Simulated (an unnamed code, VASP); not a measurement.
# BNCl2 (Cl-BN-Cl chair monolayer): VASP beside the unnamed code, part 2 of 2

Wanted: the spread between two codes on one cell, functional and k mesh.  The cell is taken from a series of runs on this material, whose earlier steps may have relaxed or scaled it; both programs get it as it stands.

VASP 6.6.1 and the unnamed code.

So far: The starting structure; the unnamed code: relaxation, PBE with D3(BJ).

## (3) VASP: single point, PBE with D3(BJ)

Level of this step: PBE with D3(BJ); plane waves and PAW (Cl, N, B) (VASP).

The same cell, functional, mesh and smearing now go to VASP, with its own data sets and cutoff.

Lines of VASP's logs that name or quote its potential files are left out.

Contents of INCAR:

```
SYSTEM = BNCl2
PREC = Accurate
ENCUT = 520
EDIFF = 1E-06
NELM = 120
ISMEAR = -1
SIGMA = 0.05
LREAL = .FALSE.
ALGO = Normal
GGA = PE
IVDW = 12
NBANDS = 17
LORBIT = 11
LWAVE = .FALSE.
LCHARG = .FALSE.
ISIF = 2
LDIPOL = .TRUE.
IDIPOL = 3
DIPOL = 0.5 0.5 0.499
LVHAR = .TRUE.
LASPH = .TRUE.
GGA_COMPAT = .FALSE.
EFERMI = MIDGAP
NELMDL = -8
```

Contents of POSCAR:

```
BNCl2
1.0
    2.5575000000      0.0000000000      0.0000000000
   -1.2787500000      2.2148600000      0.0000000000
    0.0000000000      0.0000000000     39.2066670000
Cl N B
2 1 1
Direct
    0.6666667419      0.3333334838      0.4476279506
    0.3333332581      0.6666665162      0.5523720494
    0.6666667419      0.3333334838      0.4917530990
    0.3333332581      0.6666665162      0.5049311384
```

Contents of KPOINTS:

```
Automatic mesh
0
Gamma
12 12 1
0 0 0
```

Potentials, in the order of the species: Cl, N and B (PBE family, release 64).

Started as:

```
mpirun -np 1 vasp_std
```

Numbers of over 12 decimals in the logs are rounded to 6 here.

Log:

```text
[banner, memory and clock lines left out]
running    1 mpi-ranks, on    1 nodes
 distrk:  each k-point on    1 cores,    1 groups
 distr:  one band on    1 cores,    1 groups

 POSCAR found type information on POSCAR ClN B
 POSCAR found :  3 types and       4 ions
 LDA part: xc-table for (Slater+PW92), standard interpolation
 POSCAR, INCAR and KPOINTS ok, starting setup
 FFT: planning ... GRIDC
 FFT: planning ... GRID_SOFT
 FFT: planning ... GRID
 WAVECAR not read
 entering main loop
       N       E                     dE             d eps       ncg     rms          rms(c)
DAV:   1     0.235521545603E+03    0.23552E+03   -0.82692E+03   670   0.972E+02
DAV:   2     0.140185057180E+02   -0.22150E+03   -0.19694E+03  1038   0.196E+02
DAV:   3    -0.162020090793E+02   -0.30221E+02   -0.29968E+02   874   0.999E+01
DAV:   4    -0.168911520602E+02   -0.68914E+00   -0.68651E+00   864   0.175E+01
DAV:   5    -0.169067935765E+02   -0.15642E-01   -0.15611E-01   978   0.237E+00
DAV:   6    -0.169072063724E+02   -0.41280E-03   -0.41263E-03   947   0.423E-01
DAV:   7    -0.169072227618E+02   -0.16389E-04   -0.16387E-04   979   0.729E-02
DAV:   8    -0.169072236531E+02   -0.89134E-06   -0.89145E-06   940   0.162E-02    0.255E+01
DAV:   9    -0.161530336371E+02    0.75419E+00   -0.54286E+00   925   0.153E+01    0.154E+01
DAV:  10    -0.207609541658E+02   -0.46079E+01   -0.58070E+01   998   0.355E+01    0.973E+00
DAV:  11    -0.159290543578E+02    0.48319E+01   -0.85925E+01  1067   0.323E+01    0.186E+00
DAV:  12    -0.159489947697E+02   -0.19940E-01   -0.17892E+00   853   0.767E+00    0.187E+00
DAV:  13    -0.159263997341E+02    0.22595E-01   -0.37514E-01   882   0.314E+00    0.914E-01
DAV:  14    -0.159145619504E+02    0.11838E-01   -0.16137E-01   864   0.194E+00    0.847E-01
[...]
DAV:  25    -0.158555628676E+02   -0.14033E-03   -0.88964E-05   795   0.339E-02    0.169E-02
DAV:  26    -0.158555701340E+02   -0.72664E-05   -0.67033E-06   926   0.114E-02    0.137E-02
DAV:  27    -0.158555810222E+02   -0.10888E-04   -0.42577E-06   727   0.723E-03    0.792E-03
DAV:  28    -0.158555928657E+02   -0.11844E-04   -0.85420E-06   862   0.113E-02    0.205E-03
DAV:  29    -0.158555964621E+02   -0.35964E-05   -0.30134E-07   730   0.349E-03    0.947E-04
DAV:  30    -0.158556071992E+02   -0.10737E-04   -0.12396E-06   740   0.339E-03    0.128E-03
DAV:  31    -0.158556098663E+02   -0.26672E-05   -0.27587E-07   756   0.175E-03    0.155E-03
DAV:  32    -0.158556103198E+02   -0.45347E-06   -0.52249E-07   724   0.264E-03
   1 F= -.16711341E+02 E0= -.16707607E+02  d E =-.746788E-02
```

Parts of OUTCAR (step 3):

```text
ion  position               nearest neighbor table
   1  0.667  0.333  0.448-   3 1.73
   2  0.333  0.667  0.552-   4 1.86
   3  0.667  0.333  0.492-   4 1.56   4 1.56   4 1.56   1 1.73
   4  0.333  0.667  0.505-   3 1.56   3 1.56   3 1.56   2 1.86

  LATTYP: Found a hexagonal cell.
 ALAT       =     2.5575000000
 C/A-ratio  =    15.3300750733

 Subroutine GETGRP returns: Found  6 space group operations
 (whereof  6 operations were pure point group operations)

The static configuration has the point symmetry C_3v.

 Found     19 irreducible k-points:

   k-points           NKPTS =     19   k-points in BZ     NKDIM =     19   number of bands    NBANDS=     17

   dimension x,y,z NGX =    20 NGY =   20 NGZ =  294
   dimension x,y,z NGXF=    40 NGYF=   40 NGZF=  588

   ENCUT  =  520.0 eV  38.22 Ry    6.18 a.u.   4.76  4.76 72.90*2*pi/ulx,y,z

   NELECT =      22.0000    total number of electrons

 k-points in reciprocal lattice and weights: Automatic mesh
   0.00000000  0.00000000  0.00000000       0.007
   0.08333333 -0.00000000  0.00000000       0.042
   0.16666667 -0.00000000  0.00000000       0.042
   0.25000000 -0.00000000  0.00000000       0.042
   0.33333333  0.00000000  0.00000000       0.042
   0.41666667 -0.00000000  0.00000000       0.042
   0.50000000 -0.00000000  0.00000000       0.021
   0.08333333  0.08333333  0.00000000       0.042
   0.16666667  0.08333333  0.00000000       0.083
[...]
0.33333333  0.25000000  0.00000000       0.083
   0.33333333  0.33333333  0.00000000       0.014

 dipolmoment           0.000000      0.000000     -0.014658 electrons x Angstroem

 average (electrostatic) potential at core
       1 -99.1553       2 -98.4497       3 -73.5511       4 -36.8838

 E-fermi :  -1.2500

 k-point     1 :       0.0000    0.0000    0.0000
  band No.  band energies     occupation
    ...
      4     -12.9816      2.00000
      5      -9.0048      2.00000
      6      -6.5245      2.00000
      7      -6.5245      2.00000
      8      -2.4448      2.00000
      9      -0.8155      0.00034
     10      -0.8155      0.00034
     11      -0.3507      0.00000
     12      -0.3507      0.00000
     13       1.0765      0.00000
    ...

 k-point     2 :       0.0833   -0.0000    0.0000
  band No.  band energies     occupation
    ...
      5      -8.9203      2.00000
      6      -7.1849      2.00000
      7      -6.7514      2.00000
      8      -2.4359      2.00000
      9      -1.6012      1.99822
     10      -1.1479      0.23012
     11      -1.0326      0.02554
     12      -0.5535      0.00000
     13       1.2869      0.00000
     14       2.3092      0.00000
    ...

 k-point     3 :       0.1667   -0.0000    0.0000
  band No.  band energies     occupation
    ...
      7      -7.3079      2.00000
      8      -3.7624      2.00000
      9      -3.1250      2.00000
     10      -1.7319      1.99987
     11      -1.5732      1.99689
     12      -1.0603      0.04405
     13       1.7365      0.00000
     14       2.9050      0.00000
     15       3.0757      0.00000
     16       3.3934      0.00000
    ...

 Edisp (eV)   -0.85573

  Total      14.76582    14.76582     5.41731     0.00000     0.00000    -0.00000
  in kB     106.52370   106.52370    39.08159     0.00000     0.00000    -0.00000
  external pressure =       84.04 kB  Pullay stress =        0.00 kB

  energy-cutoff  :      520.00
  volume of cell :      222.09
      direct lattice vectors                 reciprocal lattice vectors
     2.557500000  0.000000000  0.000000000     0.391006843  0.225747903  0.000000000
    -1.278750000  2.214860000  0.000000000     0.000000000  0.451495806  0.000000000
     0.000000000  0.000000000 39.206667000     0.000000000  0.000000000  0.025505866

 POSITION                                       TOTAL-FORCE (eV/Angst)
 -----------------------------------------------------------------------------------
      1.27875      0.73829     17.55000        -0.000000      0.000000     -3.500098
     -0.00000      1.47657     21.65667         0.000000     -0.000000     -0.230573
      1.27875      0.73829     19.28000         0.000000      0.000000      3.818303
     -0.00000      1.47657     19.79667        -0.000000     -0.000000     -0.087631
 -----------------------------------------------------------------------------------
    total drift:                               -0.000000     -0.000220      0.000133

  FREE ENERGIE OF THE ION-ELECTRON SYSTEM (eV)
  ---------------------------------------------------
  free  energy   TOTEN  =       -16.7113412560 eV

  energy  without entropy=      -16.7038733746  energy(sigma->0) =      -16.70760732

 vacuum level on the upper side and lower side of the slab         2.222         2.690

 total charge
# of ion       s       p       d       tot
------------------------------------------
    1        1.653   3.458   0.000   5.111
    2        1.635   3.556   0.000   5.191
    3        1.230   2.662   0.000   3.893
    4        0.666   1.308   0.000   1.974
--------------------------------------------------
tot          5.184  10.985   0.000  16.169

[... 3 further parts left out ...]
```

## (4) Side by side

Known differences besides the PAW data sets themselves: the unnamed code cuts the interaction across the vacuum, VASP repeats the sheet with a dipole correction; the cutoff is 420 eV in the unnamed code and 520 eV in VASP. Total energies have different zeros and are not compared.

Forces (eV/Å; atoms numbered as in POSCAR):

```
atom       unnamed x, y, z          VASP x, y, z
 Cl1  0.000, 0.000, -3.681  0.000, 0.000, -3.500
 Cl2  0.000, 0.000, -0.174  0.000, 0.000, -0.231
  N3   0.000, 0.000, 4.001   0.000, 0.000, 3.818
  B4  0.000, 0.000, -0.146  0.000, 0.000, -0.088
```

The forces differ by 78 meV/Å r.m.s., which is 5.2 % of the r.m.s. force of 1.50 eV/Å (both taken over all components).

## (5) What came out

* r.m.s. force difference (single point, PBE with D3(BJ)): 5.2 % of the r.m.s. force

The r.m.s. force difference is 5.2 % of the r.m.s. force (single point, PBE with D3(BJ)), beyond the 3 % picked in this series as the mark of a large difference. No further run finished for the single point, PBE with D3(BJ) pair, so its cause stays open. 1 further run on this material is not shown. How closely two codes agree says nothing of how well the functional describes the real material.

[Lines on the potential files, build, host, timing and source positions are cut from VASP's logs without a mark.]

[Logs are printed without paths, hosts, clocks, repeated set-up lines and the standing remarks that a program may print on its own settings, such as how far it seeks lower states.]

[Hosts, paths, dates, database ids (printed as entryN), source tags and the programs' standing remarks are cut or masked in the printed files.]
